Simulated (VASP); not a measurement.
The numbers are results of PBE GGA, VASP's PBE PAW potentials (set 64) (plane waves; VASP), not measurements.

The input files of a VASP run:

INCAR:
```
ALGO  =  Normal
EDIFF  =  1E-6
ENCUT  =  400
GGA  =  PE
ISIF  =  2
ISMEAR  =  1
LASPH  =  T
LCHARG  =  F
LMAXMIX  =  4
LREAL  =  F
LWAVE  =  F
NELM  =  100
PREC  =  Accurate
SIGMA  =  0.05
SYSTEM  =  VN
```

**KPOINTS**
```
Automatic mesh
0
Gamma
11 11 11
0 0 0
```

**POSCAR**
```
VN
1
    0.0000000000     2.0624650000     2.0624650000
    2.0624650000     0.0000000000     2.0624650000
    2.0624650000     2.0624650000     0.0000000000
V N
1 1
Direct
  0.0000000000   0.0000000000   0.0000000000
  0.5000000000   0.5000000000   0.5000000000
```

POTCAR, in this order: V_sv N (PBE.64 set). Program: vasp_std.

At this cut-off the stress carries a Pulay error, which pulls relaxed volumes low. Gaps are read on the run's mesh, which can miss a band edge.

Q: Predict the energy per atom (σ→0), pressure, band gap (on the k-mesh).

A: 
The energy per atom (σ→0) comes out as -9.648 eV/atom and the band gap (on the k-mesh) comes out as none (metal, semimetal or under 0.01 eV). The pressure is -6.59 GPa.

File OSZICAR:
```
...
DAV:   8    -0.193193045266E+02    0.12498E+00   -0.83479E-01  1551   0.135E+01    0.131E+00
DAV:   9    -0.192971310893E+02    0.22173E-01   -0.61466E-02  1608   0.362E+00    0.355E-01
DAV:  10    -0.192960899491E+02    0.10411E-02   -0.57103E-03  1617   0.952E-01    0.310E-01
DAV:  11    -0.192958483695E+02    0.24158E-03   -0.21137E-03  1481   0.609E-01    0.165E-01
DAV:  12    -0.192958018180E+02    0.46551E-04   -0.28509E-04  1471   0.228E-01    0.150E-02
DAV:  13    -0.192958031893E+02   -0.13713E-05   -0.30570E-06  1556   0.193E-02    0.111E-02
DAV:  14    -0.192958026765E+02    0.51289E-06   -0.11142E-06   881   0.143E-02
   1 F= -.19295803E+02 E0= -.19295993E+02  d E =0.571501E-03
```

The structure comes from a computed database's VN entry; how it stands against other phases isn't given here. The cell was not relaxed at this level. The run is one of a series of settings (KPOINTS 11×11×11 Γ-centred mesh against the base run), some of them coarse on purpose. The run is not spin-polarised, so no magnetic state was tried. VASP warned that the highest band is occupied, so more bands are needed.
